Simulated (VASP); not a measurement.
Output of a VASP run:

**OSZICAR**
```
       N       E                     dE             d eps       ncg     rms          rms(c)
DAV:   1     0.221639363491E+03    0.22164E+03   -0.13798E+04 12568   0.174E+03
DAV:   2    -0.143907752719E+02   -0.23603E+03   -0.23431E+03 13168   0.487E+02
DAV:   3    -0.221377417553E+02   -0.77470E+01   -0.76742E+01 16560   0.101E+02
DAV:   4    -0.222424673992E+02   -0.10473E+00   -0.10418E+00 14944   0.118E+01
DAV:   5    -0.222449576490E+02   -0.24902E-02   -0.24895E-02 17528   0.143E+00    0.184E+01
DAV:   6    -0.190532909496E+02    0.31917E+01   -0.19109E+01 13432   0.526E+01    0.400E+00
DAV:   7    -0.190476016643E+02    0.56893E-02   -0.23536E-01 13672   0.696E+00    0.239E+00
DAV:   8    -0.190419960619E+02    0.56056E-02   -0.26547E-02 17056   0.157E+00    0.120E+00
DAV:   9    -0.190383094263E+02    0.36866E-02   -0.62739E-02 15432   0.187E+00    0.412E-01
DAV:  10    -0.190395787855E+02   -0.12694E-02   -0.41817E-03 18464   0.552E-01    0.307E-01
DAV:  11    -0.190421118059E+02   -0.25330E-02   -0.41846E-02 16288   0.125E+00    0.227E-01
DAV:  12    -0.190431061822E+02   -0.99438E-03   -0.18512E-02 15672   0.910E-01    0.117E-01
DAV:  13    -0.190433725383E+02   -0.26636E-03   -0.40345E-03 16168   0.399E-01    0.687E-02
DAV:  14    -0.190434418904E+02   -0.69352E-04   -0.13042E-03 15808   0.191E-01    0.280E-02
DAV:  15    -0.190434540609E+02   -0.12171E-04   -0.94266E-04 15864   0.179E-01    0.967E-03
DAV:  16    -0.190434563755E+02   -0.23145E-05   -0.26852E-05 14376   0.610E-02    0.468E-03
DAV:  17    -0.190434570812E+02   -0.70574E-06   -0.19391E-05 17408   0.282E-02    0.118E-03
DAV:  18    -0.190434570530E+02    0.28216E-07   -0.39905E-07 11416   0.714E-03
   1 F= -.19043457E+02 E0= -.19043448E+02  d E =-.262699E-04  mag=    -0.0000
```

OUTCAR:
```
------------------------ aborting loop because EDIFF is reached ----------------------------------------
  FORCE on cell =-STRESS in cart. coord.  units (eV):
  Direction    XX          YY          ZZ          XY          YZ          ZX
  --------------------------------------------------------------------------------------
  Total        0.2075946      0.2049181      0.2049181      0.0000000      0.0000000      0.0000000
  in kB       14.2577660     14.0739457     14.0739457      0.0000000      0.0000000      0.0000000
  external PRESSURE =      14.1352191 kB  Pullay stress =       0.0000000 kB
  volume of cell :       23.33
      direct lattice vectors                 reciprocal lattice vectors
     2.857316659  0.000000000  0.000000000     0.349978711  0.000000000  0.000000000
     0.000000000  2.857316659  0.000000000     0.000000000  0.349978711  0.000000000
     0.000000000  0.000000000  2.857316659     0.000000000  0.000000000  0.349978711
 POSITION                                       TOTAL-FORCE (eV/Angst)
 -----------------------------------------------------------------------------------
      0.00000      0.00000      0.00000         0.447296      0.000000     -0.000000
      1.50366      1.42866      1.42866        -0.447296     -0.000000      0.000000
 -----------------------------------------------------------------------------------
    total drift:                                0.000026     -0.000000      0.000002
  FREE ENERGIE OF THE ION-ELECTRON SYSTEM (eV)
  ---------------------------------------------------
  free  energy   TOTEN  =       -19.0434570530 eV

  energy  without entropy=      -19.0434307831  energy(sigma->0) =      -19.04344830

 total charge

# of ion       s       p       d       tot
------------------------------------------
    1        0.437   6.398   4.209  11.045
    2        0.437   6.398   4.209  11.045
--------------------------------------------------
tot          0.875  12.796   8.419  22.090

 magnetization (x)

# of ion       s       p       d       tot
------------------------------------------
    1        0.013   0.007   1.005   1.025
    2       -0.013  -0.007  -1.005  -1.025
--------------------------------------------------
tot          0.000   0.000   0.000   0.000
```
(Selected blocks of OUTCAR.)

### POSCAR
```
Cr
1
    2.8573166595     0.0000000000     0.0000000000
    0.0000000000     2.8573166595     0.0000000000
    0.0000000000     0.0000000000     2.8573166595
Cr
2
Direct
  0.0000000000   0.0000000000   0.0000000000
  0.5262484033   0.5000000000   0.5000000000
```

Q: Write an INCAR and KPOINTS that could have produced this output.

A: Several could match; the one computed here: the input of the run itself, PBE GGA, plane waves, VASP's PBE PAW potentials (set 64).

**KPOINTS**
```
K-points
0
Gamma
 12 12 12
```

### INCAR
```
ALGO  =  Normal
EDIFF  =  1E-7
ENCUT  =  480
GGA  =  PE
ISIF  =  2
ISMEAR  =  1
ISPIN  =  2
LASPH  =  .TRUE.
LCHARG  =  .FALSE.
LMAXMIX  =  4
LORBIT  =  10
LREAL  =  .FALSE.
LWAVE  =  .FALSE.
MAGMOM  =  1.0 -1.0
NELM  =  100
PREC  =  Accurate
SIGMA  =  0.1
SYSTEM  =  Cr
```

POTCAR, in this order: Cr_pv (PBE.64 set). Program: vasp_std.

The compound is Cr in the bcc, AFM order structure. This cell was strained or had an atom moved on purpose.
